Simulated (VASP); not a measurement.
Calculation: PBE GGA with D3 dispersion (Becke-Johnson damping), VASP's PBE PAW potentials (set 64) (plane waves; VASP).

A VASP calculation is set up with these files.

### KPOINTS
```
Automatic mesh
0
Gamma
9 9 9
0 0 0
```

POSCAR:
```
SrO
3.6486710
  0.0000000000   0.7071067794   0.7071067794
  0.7071067794   0.0000000000   0.7071067794
  0.7071067794   0.7071067794   0.0000000000
Sr O
1 1
Direct
  0.0000000000   0.0000000000   0.0000000000
  0.5000000000   0.5000000000   0.5000000000
```

INCAR:
```
PREC=Accurate
LWAVE=.FALSE.
ISMEAR=0   # Gaussian
ENCUT=520
ISIF=2   # forces and stress, cell fixed
GGA=PE   # PBE
EDIFF=1E-7   # SCF stop (eV)
NELM=100   # most electronic steps
SYSTEM=SrO
ALGO=Normal
LREAL=.FALSE.   # projection in real space or not
LASPH=.TRUE.   # aspherical one-centre terms
LCHARG=.FALSE.
SIGMA=0.05   # width (eV)
LMAXMIX=4
IVDW=12
```

POTCAR, in this order: Sr_sv O (PBE.64 set). Program: vasp_std.

Output of the run:

### OSZICAR
```
       N       E                     dE             d eps       ncg     rms          rms(c)
DAV:   1     0.767191179239E+02    0.76719E+02   -0.86897E+03   840   0.130E+03
DAV:   2    -0.109004707640E+02   -0.87620E+02   -0.80615E+02  1184   0.248E+02
DAV:   3    -0.141572050270E+02   -0.32567E+01   -0.32346E+01  1088   0.472E+01
DAV:   4    -0.142470379928E+02   -0.89833E-01   -0.89791E-01  1148   0.693E+00
DAV:   5    -0.142491472122E+02   -0.21092E-02   -0.21092E-02  1108   0.761E-01    0.165E+01
DAV:   6    -0.121670102818E+02    0.20821E+01   -0.10552E+01   964   0.243E+01    0.198E+01
DAV:   7    -0.120543548589E+02    0.11266E+00   -0.59684E-01  1052   0.686E+00    0.113E+01
DAV:   8    -0.120465927463E+02    0.77621E-02   -0.13511E-01   904   0.410E+00    0.881E-01
DAV:   9    -0.120472353325E+02   -0.64259E-03   -0.12825E-02  1144   0.967E-01    0.213E-01
DAV:  10    -0.120478672720E+02   -0.63194E-03   -0.10961E-03   884   0.342E-01    0.576E-02
DAV:  11    -0.120479919158E+02   -0.12464E-03   -0.19450E-04  1004   0.122E-01    0.484E-02
DAV:  12    -0.120480041990E+02   -0.12283E-04   -0.22491E-05   940   0.476E-02    0.224E-02
DAV:  13    -0.120480039474E+02    0.25163E-06   -0.34019E-06  1040   0.212E-02    0.255E-03
DAV:  14    -0.120480037970E+02    0.15035E-06   -0.33549E-07   996   0.545E-03    0.128E-03
DAV:  15    -0.120480037274E+02    0.69646E-07   -0.25153E-08   564   0.157E-03
   1 F= -.12534188E+02 E0= -.12534188E+02  d E =-.337589E-16
```

### OUTCAR
```
------------------------ aborting loop because EDIFF is reached ----------------------------------------
 Edisp (eV)   -0.48618
  FORCE on cell =-STRESS in cart. coord.  units (eV):
  Direction    XX          YY          ZZ          XY          YZ          ZX
  --------------------------------------------------------------------------------------
  Total       0.00025     0.00025     0.00025     0.00000     0.00000     0.00000
  in kB       0.01154     0.01154     0.01154     0.00000     0.00000     0.00000
  external pressure =        0.01 kB  Pullay stress =        0.00 kB
  volume of cell :       34.35
      direct lattice vectors                 reciprocal lattice vectors
     0.000000000  2.580000000  2.580000000    -0.193798450  0.193798450  0.193798450
     2.580000000  0.000000000  2.580000000     0.193798450 -0.193798450  0.193798450
     2.580000000  2.580000000  0.000000000     0.193798450  0.193798450 -0.193798450
  FREE ENERGIE OF THE ION-ELECTRON SYSTEM (eV)
  ---------------------------------------------------
  free  energy   TOTEN  =       -12.5341879334 eV

  energy  without entropy=      -12.5341879334  energy(sigma->0) =      -12.53418793
```
(Selected blocks of OUTCAR.)

The compound is SrO in the rock salt structure. The cell was not relaxed at this level.
